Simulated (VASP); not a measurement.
Given:

```
CELL_PARAMETERS angstrom
      7.14656     0.00000     0.00000
      0.00000     7.14656     0.00000
      0.00000     0.00000     7.14656
ATOMIC_POSITIONS crystal
  C  0.50000 0.00000 0.00000
  C  0.63139 0.12832 0.12943
  C  0.74441 0.25601 0.00153
  C  0.87635 0.36928 0.12283
  C  0.75228 0.99918 0.25072
  C  0.87786 0.12625 0.36869
  C  0.00000 0.00000 0.00000
  C  0.12500 0.12500 0.12500
  C  0.25000 0.25000 0.00000
  C  0.37794 0.37024 0.12936
  C  0.49348 0.50049 0.99532
  C  0.62231 0.61862 0.12134
  C  0.75000 0.75000 0.00000
  C  0.87500 0.87500 0.12500
  C  0.25000 0.00000 0.25000
  C  0.37502 0.12357 0.37820
  C  0.50509 0.24336 0.24706
  C  0.75405 0.49940 0.24309
  C  0.87387 0.62263 0.37646
  C  0.49754 0.00675 0.50124
  C  0.61983 0.12529 0.62301
  C  0.74320 0.24434 0.50398
  C  0.87398 0.37077 0.62674
  C  0.75000 0.00000 0.75000
  C  0.87500 0.12500 0.87500
  C  0.00000 0.50000 0.00000
  C  0.12500 0.62500 0.12500
  C  0.25000 0.75000 0.00000
  C  0.37500 0.87500 0.12500
  C  0.00000 0.25000 0.25000
  C  0.12500 0.37500 0.37500
  C  0.25330 0.50442 0.24825
  C  0.37927 0.63032 0.37622
  C  0.50218 0.74706 0.24843
  C  0.62500 0.87500 0.37500
  C  0.00000 0.00000 0.50000
  C  0.12500 0.12500 0.62500
  C  0.24611 0.25044 0.50463
  C  0.37646 0.37059 0.62334
  C  0.62866 0.62187 0.61862
  C  0.75620 0.75023 0.50338
  C  0.87500 0.87500 0.62500
  C  0.25000 0.00000 0.75000
  C  0.37500 0.12500 0.87500
  C  0.50634 0.25514 0.74588
  C  0.62500 0.37500 0.87500
  C  0.74361 0.49309 0.75012
  C  0.87500 0.62500 0.87500
  C  0.00000 0.75000 0.25000
  C  0.12500 0.87500 0.37500
  C  0.00000 0.50000 0.50000
  C  0.12500 0.62500 0.62500
  C  0.25000 0.75000 0.50000
  C  0.37500 0.87500 0.62500
  C  0.00000 0.25000 0.75000
  C  0.12500 0.37500 0.87500
  C  0.25000 0.50000 0.75000
  C  0.37500 0.62500 0.87500
  C  0.50000 0.75000 0.75000
  C  0.62500 0.87500 0.87500
  C  0.00000 0.75000 0.75000
  C  0.12500 0.87500 0.87500
  Ge 0.49696 0.50285 0.49655
```
Cell charge -2.

All values below come from PBE GGA, VASP's PBE PAW potentials (set 64) (plane waves; VASP 6.6.1). Settings: PREC = Normal, LREAL = Auto, ISYM = 0, NELECT = 254.0, EDIFF = 1E-5, 400 eV cut-off, 1×1×1 Γ-centred mesh, Gaussian smearing of 0.050 eV, potentials C Ge. Starting moments (MAGMOM): 63*0.0317. The cell's moment is fixed (NUPDOWN = 2).

The cell is charged, with a uniform compensating background. The supercell is sampled at Γ alone, which is coarse: total energies, pressure and levels can be off, energies of defects by several tenths of an eV.

Problem. The ions are relaxed. Predict the relaxed structure.

Solution. 
```
CELL_PARAMETERS angstrom
      7.14656     0.00000     0.00000
      0.00000     7.14656     0.00000
      0.00000     0.00000     7.14656
ATOMIC_POSITIONS crystal
  C  0.49711 0.00019 0.00028
  C  0.62026 0.12963 0.12969
  C  0.74685 0.25294 0.00484
  C  0.87020 0.37950 0.12970
  C  0.74691 0.00469 0.25295
  C  0.87023 0.12961 0.37954
  C  0.99420 0.00559 0.00568
  C  0.11857 0.12664 0.12668
  C  0.24518 0.24964 0.99809
  C  0.36770 0.37368 0.12093
  C  0.49989 0.49987 0.99948
  C  0.62609 0.63198 0.12102
  C  0.75019 0.75458 0.99814
  C  0.87311 0.88121 0.12671
  C  0.24512 0.99800 0.24970
  C  0.36764 0.12081 0.37370
  C  0.48112 0.24570 0.24583
  C  0.75433 0.51866 0.24577
  C  0.87900 0.63211 0.37373
  C  0.49984 0.99935 0.49990
  C  0.62605 0.12098 0.63197
  C  0.75437 0.24562 0.51871
  C  0.87895 0.37374 0.63206
  C  0.75019 0.99809 0.75465
  C  0.87309 0.12670 0.88131
  C  0.99968 0.50275 0.00027
  C  0.12152 0.62676 0.12176
  C  0.25018 0.74969 0.99518
  C  0.37307 0.87826 0.12180
  C  0.99515 0.25287 0.25292
  C  0.12281 0.37647 0.37652
  C  0.24429 0.50264 0.24435
  C  0.36885 0.63082 0.35769
  C  0.49719 0.75542 0.24443
  C  0.62334 0.87696 0.37656
  C  0.99966 0.00021 0.50290
  C  0.12147 0.12171 0.62683
  C  0.24424 0.24423 0.50271
  C  0.36894 0.35767 0.63070
  C  0.64215 0.63068 0.63065
  C  0.75561 0.75556 0.50275
  C  0.87809 0.87835 0.62681
  C  0.25015 0.99511 0.74984
  C  0.37309 0.12176 0.87832
  C  0.49719 0.24437 0.75544
  C  0.62334 0.37652 0.87699
  C  0.75554 0.50269 0.75553
  C  0.87808 0.62672 0.87838
  C  0.00180 0.75469 0.24966
  C  0.12357 0.87622 0.37363
  C  0.00053 0.49995 0.49993
  C  0.12816 0.62348 0.62358
  C  0.25305 0.74674 0.49697
  C  0.37638 0.87163 0.62357
  C  0.00176 0.24959 0.75472
  C  0.12363 0.37356 0.87625
  C  0.25309 0.49686 0.74685
  C  0.37639 0.62345 0.87173
  C  0.50302 0.74672 0.74686
  C  0.62618 0.87614 0.87622
  C  0.00470 0.74971 0.74985
  C  0.12904 0.87078 0.87092
  Ge 0.56155 0.43828 0.43825
```
Cell charge -2. The cell ends with 2.00 μB, on the first 30 sites 0.02 0.01 0.01 0.01 0.01 0.01 0.05 0.01 0.01 0.01 0.01 0.01 0.01 0.01 0.01 0.01 0.07 0.07 0.01 0.01 0.01 0.08 0.01 0.01 0.01 0.02 0.01 0.01 0.01 0.01 μB.

Problem. How much energy does the relaxation gain?

Solution. The energy (σ→0) changes by -186.4 meV/atom, in 46 ionic steps.

The cell is a supercell with a defect, built from C (diamond): Ge_C-vac_C, charge -2.
